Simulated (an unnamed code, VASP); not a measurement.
# Cross-check of Al (Al wire along [111], 6 atoms a period) between VASP and the unnamed code, part 2 of 2

Aim: how closely do two programs agree when they are given the same cell, functional and k mesh? Of the first pair: The structure shown is the start of the unnamed-code relaxation below; VASP solves that cell, so the two are compared at the walk's first step.

VASP 6.6.1 and the unnamed code.

So far: The structure; the unnamed code: relaxation, PBE; VASP: single point, PBE, start cell, pair 1.

### Step 3. VASP: single point, PBE, start cell, pair 1 (continued)

Level of this step: PBE; plane waves and PAW (Al) (VASP).

Numbers of over 12 decimals in the logs are rounded to 6 here.

Parts of OUTCAR (step 3):

```text
ion  position               nearest neighbor table
   1  0.352  0.500  0.000-   2 2.86   3 2.86   5 2.86
   2  0.648  0.500  0.000-   3 2.86   1 2.86   5 2.86   6 2.86   4 2.86
   3  0.500  0.418  0.333-   4 2.86   2 2.86   6 2.86   5 2.86   1 2.86
   4  0.648  0.663  0.333-   3 2.86   5 2.86   2 2.86
   5  0.500  0.582  0.667-   4 2.86   2 2.86   3 2.86   6 2.86   1 2.86
   6  0.648  0.337  0.667-   3 2.86   2 2.86   5 2.86

  LATTYP: Found a simple orthorhombic cell.
 ALAT       =     6.9974850000
 B/A-ratio  =     1.3800672670
 C/A-ratio  =     1.4432328186

 Subroutine GETGRP returns: Found  2 space group operations
 (whereof  1 operations were pure point group operations)

The static configuration has the point symmetry C_1 .
 The point group associated with its full space group is C_2 .

 Found      7 irreducible k-points:

   k-points           NKPTS =      7   k-points in BZ     NKDIM =      7   number of bands    NBANDS=     15

   dimension x,y,z NGX =    64 NGY =   70 NGZ =   48
   dimension x,y,z NGXF=   128 NGYF=  140 NGZF=   96

   ENCUT  =  400.0 eV  29.40 Ry    5.42 a.u.  15.75 16.47 11.41*2*pi/ulx,y,z

   NELECT =      18.0000    total number of electrons

 k-points in reciprocal lattice and weights: Automatic mesh
   0.00000000  0.00000000  0.00000000       0.083
   0.00000000  0.00000000  0.08333333       0.167
   0.00000000  0.00000000  0.16666667       0.167
   0.00000000  0.00000000  0.25000000       0.167
   0.00000000  0.00000000  0.33333333       0.167
   0.00000000  0.00000000  0.41666667       0.167
   0.00000000  0.00000000  0.50000000       0.083

 average (electrostatic) potential at core
       1 -83.1647       2 -83.0286       3 -83.0582       4 -83.2046       5 -83.0582
       6 -83.2046

 E-fermi :  -2.4158

 k-point     1 :       0.0000    0.0000    0.0000
  band No.  band energies     occupation
    ...
      4      -6.1255      2.00000
      5      -6.1140      2.00000
      6      -3.9648      2.00000
      7      -2.9782      1.99997
      8      -2.3979      0.82287
      9      -2.3486      0.41366
     10      -2.1833      0.01897
     11      -2.1168      0.00505
     12      -2.1098      0.00439
     13      -0.3860      0.00000
    ...

 k-point     2 :       0.0000    0.0000    0.0833
  band No.  band energies     occupation
    ...
      5      -5.9707      2.00000
      6      -4.0584      2.00000
      7      -2.9699      1.99997
      8      -2.5012      1.69351
      9      -2.4340      1.18021
     10      -2.2646      0.09272
     11      -2.0590      0.00159
     12      -1.7167      0.00000
     13      -0.5810      0.00000
     14      -0.2972      0.00000
    ...

 k-point     3 :       0.0000    0.0000    0.1667
  band No.  band energies     occupation
    ...
      5      -5.5894      2.00000
      6      -4.2840      2.00000
      7      -2.9432      1.99995
      8      -2.8024      1.99912
      9      -2.4859      1.60531
     10      -2.1853      0.01971
     11      -1.7455      0.00000
     12      -1.2849      0.00000
     13      -0.8991      0.00000
     14      -0.2747      0.00000
    ...

  Total       -2.2192753     -2.1898372     -9.7466478      0.0000000     -0.0181982      0.0000000
  in kB       -5.2102576     -5.1411447    -22.8824897      0.0000000     -0.0427245      0.0000000
  external PRESSURE =     -11.0779640 kB  Pullay stress =       0.0000000 kB

  energy-cutoff  :      400.00
  volume of cell :      682.44
      direct lattice vectors                 reciprocal lattice vectors
     9.657000000  0.000000000  0.000000000     0.103551828  0.000000000  0.000000000
     0.000000000 10.099000000  0.000000000     0.000000000  0.099019705  0.000000000
     0.000000000  0.000000000  6.997485000     0.000000000  0.000000000  0.142908488

 POSITION                                       TOTAL-FORCE (eV/Angst)
 -----------------------------------------------------------------------------------
      3.40000      5.04932      0.00000         0.374452      0.000000      0.000000
      6.25671      5.04932      0.00000        -0.367639      0.000000      0.000000
      4.82836      4.22466      2.33249         0.250879      0.363508      0.003354
      6.25671      6.69865      2.33249        -0.254285     -0.392353      0.017289
      4.82836      5.87398      4.66499         0.250879     -0.363508     -0.003354
      6.25671      3.40000      4.66499        -0.254285      0.392353     -0.017289
 -----------------------------------------------------------------------------------
    total drift:                                0.000118     -0.000022     -0.000005

  FREE ENERGIE OF THE ION-ELECTRON SYSTEM (eV)
  ---------------------------------------------------
  free  energy   TOTEN  =       -14.5091822026 eV

  energy  without entropy=      -14.4560876822  energy(sigma->0) =      -14.48263494

 total charge
# of ion       s       p       d       tot
------------------------------------------
    1        0.546   0.205   0.000   0.752
    2        0.487   0.267   0.000   0.755
    3        0.487   0.267   0.000   0.754
    4        0.545   0.205   0.000   0.750
    5        0.487   0.267   0.000   0.754
    6        0.545   0.205   0.000   0.750
--------------------------------------------------
tot          3.099   1.417   0.000   4.516

[... 3 further parts left out ...]
```

### Step 4. Comparison

Known differences besides the potentials themselves: the cutoff is 420 eV in the unnamed code and 400 eV in VASP. Total energies have different zeros and are not compared.

Forces (eV/Å; atoms numbered as in POSCAR):

```csv
atom,"unnamed code x, y, z","VASP x, y, z"
Al1,"0.374, 0.000, 0.000","0.374, 0.000, 0.000"
Al2,"-0.366, 0.000, 0.000","-0.368, 0.000, 0.000"
Al3,"0.250, 0.362, 0.003","0.251, 0.364, 0.003"
Al4,"-0.254, -0.392, 0.017","-0.254, -0.392, 0.017"
Al5,"0.250, -0.362, -0.003","0.251, -0.364, -0.003"
Al6,"-0.254, 0.392, -0.017","-0.254, 0.392, -0.017"
```

The forces differ by 0.6 meV/Å r.m.s., which is 0.2 % of the r.m.s. force of 0.248 eV/Å (both taken over all components).

### Step 5. The unnamed code: relaxation, PBE

This run makes the geometry at which the two programs are then compared. The cell compared in this pair holds 485.07 Å³, against 682.44 Å³ for the pair before.

The structure compared here is the end of the unnamed-code relaxation.

This is the run of step 2 again, met here at its other cell.

### Step 6. VASP: single point, PBE, cell relaxed in part, pair 2

The same cell, functional, mesh and smearing now go to VASP, with its own data sets.

INCAR

```
SYSTEM = Al
PREC = Accurate
ENCUT = 500
EDIFF = 1E-06
NELM = 120
ISMEAR = -1
SIGMA = 0.05
LREAL = .FALSE.
ALGO = Normal
GGA = PE
NBANDS = 15
LORBIT = 11
LWAVE = .FALSE.
LCHARG = .FALSE.
ISIF = 2
LASPH = .TRUE.
GGA_COMPAT = .FALSE.
KPAR = 2
```

POSCAR

```
Al
1.0
    9.6570000000      0.0000000000      0.0000000000
    0.0000000000     10.0990000000      0.0000000000
    0.0000000000      0.0000000000      4.9736978033
Al
6
Direct
    0.3498232783      0.4999824830      0.0000000000
    0.7487438836      0.4999824830      0.0000000000
    0.5493782515      0.3848908345      0.3087715704
    0.5492021816      0.6658212792      0.1900777210
    0.5493782515      0.6150741315      0.6912284296
    0.5492021816      0.3341436868      0.8099222790
```

KPOINTS

```
Automatic mesh
0
Gamma
1 1 12
0 0 0
```

PAW data sets: Al (PBE family, release 64).

Launch:

```bash
$ mpirun -np 2 vasp_std
```

Log:

```text
[... set-up lines as in an earlier step ...]
 entering main loop
       N       E                     dE             d eps       ncg     rms          rms(c)
DAV:   1     0.547480861647E+02    0.54748E+02   -0.47720E+03   210   0.761E+02
DAV:   2    -0.145011103319E+02   -0.69249E+02   -0.67190E+02   312   0.111E+02
DAV:   3    -0.184822245329E+02   -0.39811E+01   -0.39471E+01   287   0.290E+01
DAV:   4    -0.186109645880E+02   -0.12874E+00   -0.12869E+00   327   0.669E+00
[...]
DAV:  15    -0.169625876231E+02   -0.24498E-03   -0.74837E-05   210   0.494E-02    0.720E-03
DAV:  16    -0.169625979447E+02   -0.10322E-04   -0.11608E-05   294   0.213E-02    0.212E-03
DAV:  17    -0.169625980187E+02   -0.74017E-07   -0.21644E-06   266   0.865E-03
   1 F= -.16962598E+02 E0= -.16953025E+02  d E =-.191460E-01
```

From OUTCAR (step 6):

```text
  Total       -1.4082279     -0.4378610     -0.0563798      0.0000000      0.0268477      0.0000000
  in kB       -4.6513983     -1.4462616     -0.1862233      0.0000000      0.0886784      0.0000000
  external PRESSURE =      -2.0946277 kB  Pullay stress =       0.0000000 kB

 POSITION                                       TOTAL-FORCE (eV/Angst)
 -----------------------------------------------------------------------------------
      3.37824      5.04932      0.00000         0.001863      0.000000      0.000000
      7.23062      5.04932      0.00000        -0.001729      0.000000      0.000000
      5.30535      3.88701      1.53574        -0.000318     -0.002480      0.003728
      5.30365      6.72413      0.94539         0.000251     -0.002386      0.005832
      5.30535      6.21163      3.43796        -0.000318      0.002480     -0.003728
      5.30365      3.37452      4.02831         0.000251      0.002386     -0.005832
 -----------------------------------------------------------------------------------
    total drift:                               -0.000020     -0.000000      0.000000

  FREE ENERGIE OF THE ION-ELECTRON SYSTEM (eV)
  ---------------------------------------------------
  free  energy   TOTEN  =       -16.9625980187 eV

  energy  without entropy=      -16.9434520221  energy(sigma->0) =      -16.95302502

[... 1 part as in an earlier step ...]

[... 2 further parts left out ...]
[key lines of the parts left out:]
E-fermi :  -2.0588
```

The gap is read on the k-mesh alone, so it is an upper bound where the band edges lie off the mesh. The gap is under twice the smearing width, so the edge states are partly filled and the run can't tell a small gap from a semimetal.

### Step 7. Differences

What differs besides the data sets and the points named for the pairs above, as far as they apply: the cutoff is 420 eV in the unnamed code and 500 eV in VASP; the unnamed code's pressure holds a Pulay correction, VASP's none. Total energies have different zeros and are not compared.

Both answers:

```csv
quantity,unnamed code,VASP,difference
pressure (GPa),-0.21,-0.21,0.00
```

The largest component of a force difference here is 4 meV/Å.

### Step 8. Outcome

```yaml
r_m_s_force_difference_single_point_pbe_start_cell_pair_1: 0.22 % of the r.m.s. force
difference_in_pressure_single_point_pbe_cell_relaxed_in_part_pair_2: 0.0043 GPa
```

The r.m.s. force difference is 0.22 % of the r.m.s. force (single point, PBE, start cell, pair 1), within the 3 % picked in this series as the mark of a large difference. Such differences can come from data sets, numerical settings and the points named under the comparisons, not from the functional's error against experiment.

[Lines on the potential files, build, host, timing and source positions are cut from VASP's logs without a mark.]

[Logs are printed without paths, hosts, clocks, repeated set-up lines and the standing remarks that a program may print on its own settings, such as how far it seeks lower states.]

[Hosts, paths, dates, database ids (printed as entryN), source tags and the programs' standing remarks are cut or masked in the printed files.]

[VASP runs that did not converge can be left out without a line of their own.]
